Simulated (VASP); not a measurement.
These are PW91 GGA, VASP's PBE PAW potentials (set 64) (plane waves; VASP) values and carry that method's errors.

Input for VASP

INCAR:
```
# general
SYSTEM = AlB2
PREC   = Accurate
ENCUT  = 520
LREAL  = .FALSE.
LASPH  = .TRUE.

# electronic loop
EDIFF  = 1E-6
NELM   = 100
ALGO   = Normal

# smearing
ISMEAR = 1
SIGMA  = 0.1

# functional
GGA    = 91

# ions
IBRION = 2
NSW    = 60
ISIF   = 3
EDIFFG = -0.02

# output
LWAVE  = .FALSE.
LCHARG = .FALSE.
```

File POSCAR:
```
AlB2
1.0
  1.4991909477  -2.5966744317   0.0000000000
  1.4991909477   2.5966744317   0.0000000000
  0.0000000000   0.0000000000   3.3184668518
Al B
1 2
direct
  1.0000000000   1.0000000000   0.0000000000
  0.3333330000   0.6666670000   0.5000000000
  0.6666670000   0.3333330000   0.5000000000
```

File KPOINTS:
```
Automatic mesh
0
Gamma
11 11 8
0 0 0
```

POTCAR, in this order: Al B (PBE.64 set). Program: vasp_std.

Output

### OUTCAR
```
 ion  position               nearest neighbor table
   1  0.000  0.000  0.000-   2 2.40   3 2.40   2 2.40   3 2.40   3 2.40   3 2.40   2 2.40   2 2.40
                             3 2.40   3 2.40   2 2.40   2 2.40
   2  0.333  0.667  0.500-   3 1.73   3 1.73   3 1.73   1 2.40   1 2.40   1 2.40   1 2.40   1 2.40
                             1 2.40
   3  0.667  0.333  0.500-   2 1.73   2 1.73   2 1.73   1 2.40   1 2.40   1 2.40   1 2.40   1 2.40
                             1 2.40
  LATTYP: Found a hexagonal cell.
 ALAT       =     2.9983814971
 C/A-ratio  =     1.1067527114
 Subroutine PRICEL returns:
 Original cell was already a primitive cell.
 Subroutine GETGRP returns: Found 24 space group operations
The static configuration has the point symmetry D_6h.
The dynamic configuration has the point symmetry D_6h.
 Subroutine INISYM returns: Found 24 space group operations
 Subroutine IBZKPT returns following result:
 Found     80 irreducible k-points:

 Following reciprocal coordinates:
            Coordinates               Weight
  0.000000  0.000000  0.000000      1.000000
  0.090909  0.000000  0.000000      6.000000
  0.181818 -0.000000  0.000000      6.000000
  0.272727 -0.000000  0.000000      6.000000
  0.363636  0.000000  0.000000      6.000000
  0.454545  0.000000  0.000000      6.000000
  0.090909  0.090909  0.000000      6.000000
  0.181818  0.090909  0.000000     12.000000
  0.272727  0.090909  0.000000     12.000000
  0.363636  0.090909  0.000000     12.000000
  0.454545  0.090909  0.000000      6.000000
  0.181818  0.181818  0.000000      6.000000
  0.272727  0.181818  0.000000     12.000000
  0.363636  0.181818  0.000000     12.000000
  0.272727  0.272727  0.000000      6.000000
  0.363636  0.272727  0.000000      6.000000
  0.000000  0.000000  0.125000      2.000000
  0.090909  0.000000  0.125000     12.000000
  0.181818 -0.000000  0.125000     12.000000
  0.272727 -0.000000  0.125000     12.000000
  0.363636  0.000000  0.125000     12.000000
  0.454545  0.000000  0.125000     12.000000
  0.090909  0.090909  0.125000     12.000000
  0.181818  0.090909  0.125000     24.000000
  0.272727  0.090909  0.125000     24.000000
  0.363636  0.090909  0.125000     24.000000
  0.454545  0.090909  0.125000     12.000000
  0.181818  0.181818  0.125000     12.000000
  0.272727  0.181818  0.125000     24.000000
  0.363636  0.181818  0.125000     24.000000
  0.272727  0.272727  0.125000     12.000000
  0.363636  0.272727  0.125000     12.000000
  0.000000  0.000000  0.250000      2.000000
  0.090909  0.000000  0.250000     12.000000
  0.181818 -0.000000  0.250000     12.000000
  0.272727 -0.000000  0.250000     12.000000
  0.363636  0.000000  0.250000     12.000000
  0.454545  0.000000  0.250000     12.000000
  0.090909  0.090909  0.250000     12.000000
  0.181818  0.090909  0.250000     24.000000
   k-points           NKPTS =     80   k-points in BZ     NKDIM =     80   number of bands    NBANDS=      8
   number of dos      NEDOS =    301   number of ions     NIONS =      3
   total plane-waves  NPLWV =  16128
   dimension x,y,z NGX =    24 NGY =   24 NGZ =   28
   dimension x,y,z NGXF=    48 NGYF=   48 NGZF=   56
   ions per type =               1   2
   PREC   = accura    normal or accurate (medium, high low for compatibility)
   ISTART =      0    job   : 0-new  1-cont  2-samecut
   ICHARG =      2    charge: 1-file 2-atom 10-const
   ISPIN  =      1    spin polarized calculation?
   LNONCOLLINEAR =      F non collinear calculations
   LSORBIT =      F    spin-orbit coupling
   INIWAV =      1    electr: 0-lowe 1-rand  2-diag
   ENCUT  =  520.0 eV  38.22 Ry    6.18 a.u.   5.58  5.58  6.17*2*pi/ulx,y,z
...
```

**OSZICAR**
```
       N       E                     dE             d eps       ncg     rms          rms(c)
DAV:   1     0.542722064854E+01    0.54272E+01   -0.39164E+03  1400   0.871E+02
DAV:   2    -0.184901325610E+02   -0.23917E+02   -0.22646E+02  1840   0.124E+02
DAV:   3    -0.188258233415E+02   -0.33569E+00   -0.32244E+00  1712   0.166E+01
DAV:   4    -0.188266324985E+02   -0.80916E-03   -0.80928E-03  1968   0.711E-01
DAV:   5    -0.188266336940E+02   -0.11955E-05   -0.11964E-05  1808   0.190E-02    0.558E+00
DAV:   6    -0.173898619884E+02    0.14368E+01   -0.32706E+00  1472   0.106E+01    0.256E+00
DAV:   7    -0.171930315600E+02    0.19683E+00   -0.10242E+00  1656   0.593E+00    0.900E-01
DAV:   8    -0.171918142694E+02    0.12173E-02   -0.17339E-02  1400   0.141E+00    0.170E-01
DAV:   9    -0.171915283941E+02    0.28588E-03   -0.20186E-03  1712   0.277E-01    0.640E-02
DAV:  10    -0.171915339884E+02   -0.55943E-05   -0.32478E-05  1760   0.589E-02    0.215E-02
DAV:  11    -0.171915349696E+02   -0.98117E-06   -0.22662E-06  1664   0.143E-02
   1 F= -.17191535E+02 E0= -.17191316E+02  d E =-.171915E+02
       N       E                     dE             d eps       ncg     rms          rms(c)
DAV:   1    -0.171948624886E+02   -0.33285E-02   -0.85793E-02  1864   0.267E+00    0.188E-01
DAV:   2    -0.171932270366E+02    0.16355E-02   -0.39861E-03  1552   0.442E-01    0.937E-02
DAV:   3    -0.171929063164E+02    0.32072E-03   -0.15706E-03  1664   0.242E-01    0.284E-02
DAV:   4    -0.171928960389E+02    0.10278E-04   -0.50510E-05  1464   0.609E-02    0.928E-03
DAV:   5    -0.171928952149E+02    0.82400E-06   -0.34362E-06  1576   0.128E-02
   2 F= -.17192895E+02 E0= -.17192705E+02  d E =-.136025E-02
       N       E                     dE             d eps       ncg     rms          rms(c)
DAV:   1    -0.171940141686E+02   -0.11181E-02   -0.12751E-02  1856   0.103E+00    0.734E-02
DAV:   2    -0.171937716078E+02    0.24256E-03   -0.59470E-04  1568   0.171E-01    0.369E-02
DAV:   3    -0.171937255580E+02    0.46050E-04   -0.23193E-04  1632   0.931E-02    0.112E-02
DAV:   4    -0.171937248400E+02    0.71801E-06   -0.76850E-06  1440   0.236E-02
   3 F= -.17193725E+02 E0= -.17193505E+02  d E =-.218987E-02
       N       E                     dE             d eps       ncg     rms          rms(c)
DAV:   1    -0.171938541786E+02   -0.12862E-03   -0.22638E-03  1576   0.520E-01    0.326E-02
DAV:   2    -0.171938240044E+02    0.30174E-04   -0.74131E-05  1632   0.611E-02    0.173E-02
DAV:   3    -0.171938186739E+02    0.53305E-05   -0.25140E-05  1616   0.324E-02    0.448E-03
DAV:   4    -0.171938185569E+02    0.11698E-06   -0.94610E-07   944   0.779E-03
   4 F= -.17193819E+02 E0= -.17193596E+02  d E =-.937169E-04
```

File OUTCAR:
```
------------------------ aborting loop because EDIFF is reached ----------------------------------------
  FORCE on cell =-STRESS in cart. coord.  units (eV):
  Direction    XX          YY          ZZ          XY          YZ          ZX
  --------------------------------------------------------------------------------------
  Total        0.0112579      0.0112579      0.0140831     -0.0000000      0.0000000      0.0000000
  in kB        0.6986890      0.6986888      0.8740240     -0.0000000      0.0000000      0.0000000
  external PRESSURE =       0.7571339 kB  Pullay stress =       0.0000000 kB
  volume of cell :       25.82
      direct lattice vectors                 reciprocal lattice vectors
     1.503165441 -2.603558453 -0.000000000     0.332631383 -0.192044853  0.000000000
     1.503165441  2.603558453 -0.000000000     0.332631383  0.192044853  0.000000000
    -0.000000000 -0.000000000  3.298224843     0.000000000 -0.000000000  0.303193399
 POSITION                                       TOTAL-FORCE (eV/Angst)
 -----------------------------------------------------------------------------------
      1.50317     -2.60356     -0.00000         0.000000      0.000000      0.000000
      1.50317      0.86785      1.64911         0.000000      0.000000      0.000000
      1.50317     -0.86785      1.64911        -0.000000     -0.000000      0.000000
 -----------------------------------------------------------------------------------
    total drift:                                0.000000     -0.000000      0.000000
  FREE ENERGIE OF THE ION-ELECTRON SYSTEM (eV)
  ---------------------------------------------------
  free  energy   TOTEN  =       -17.1938185569 eV

  energy  without entropy=      -17.1931509561  energy(sigma->0) =      -17.19359602

 reached required accuracy - stopping structural energy minimisation
```
(Selected blocks of OUTCAR.)

CONTCAR:
```
AlB2
   1.00000000000000
     1.5031654412991771   -2.6035584528977900   -0.0000000000000000
     1.5031654412991771    2.6035584528977900   -0.0000000000000000
    -0.0000000000000000   -0.0000000000000000    3.2982248429649861
  Al              B
     1     2
Direct
     1.0000000000000000    0.0000000000000000    0.0000000000000000
     0.3333330000000032    0.6666669999999968    0.5000000000000000
     0.6666669999999968    0.3333330000000032    0.5000000000000000
```

OUTCAR:
```
 val. band max:        9.7057250922   @ k =   0.2727   0.2727   0.3750

 cond. band min:       9.7995338130   @ k =   0.1818   0.1818   0.3750


 Fermi energy:         9.7987342619

 k-point     1 :       0.0000    0.0000    0.0000
  band No.  band energies     occupation
      1      -5.7538      2.00000
      2       4.6835      2.00000
      3       8.3730      2.00000
      4       8.3730      2.00000
      5       9.1372      2.00000
      6      13.4009      0.00000
      7      13.4010      0.00000
      8      16.9071      0.00000

 k-point     2 :       0.0909    0.0000    0.0000
  band No.  band energies     occupation
      1      -5.5994      2.00000
      2       4.8415      2.00000
      3       7.5220      2.00000
      4       7.9301      2.00000
      5       9.2708      2.00000
      6      13.2651      0.00000
      7      14.1402      0.00000
      8      17.1517      0.00000

 k-point     3 :       0.1818   -0.0000    0.0000
  band No.  band energies     occupation
      1      -5.1376      2.00000
      2       5.3130      2.00000
      3       5.6544      2.00000
      4       7.0671      2.00000
      5       9.6810      2.07019
      6      12.8243      0.00000
      7      15.8631      0.00000
      8      16.9984      0.00000

 k-point     4 :       0.2727   -0.0000    0.0000
  band No.  band energies     occupation
      1      -4.3727      2.00000
      2       3.5465      2.00000
      3       6.0868      2.00000
      4       6.2623      2.00000
      5      10.3384     -0.00000
      6      12.3299      0.00000
      7      14.9416      0.00000
      8      16.8604      0.00000

 k-point     5 :       0.3636    0.0000    0.0000
  band No.  band energies     occupation
      1      -3.3124      2.00000
      2       1.5074      2.00000
      3       5.6829      2.00000
      4       7.1234      2.00000
      5      11.0994     -0.00000
      6      12.0940      0.00000
      7      12.8732      0.00000
...
```

The compound is AlB2 in the AlB2 type structure. This run relaxes it. Symmetry was kept, so distortions that lower it aren't found. The start is the result of an earlier pass. The electron count is odd and the run is not spin-polarised, which forces a metal.
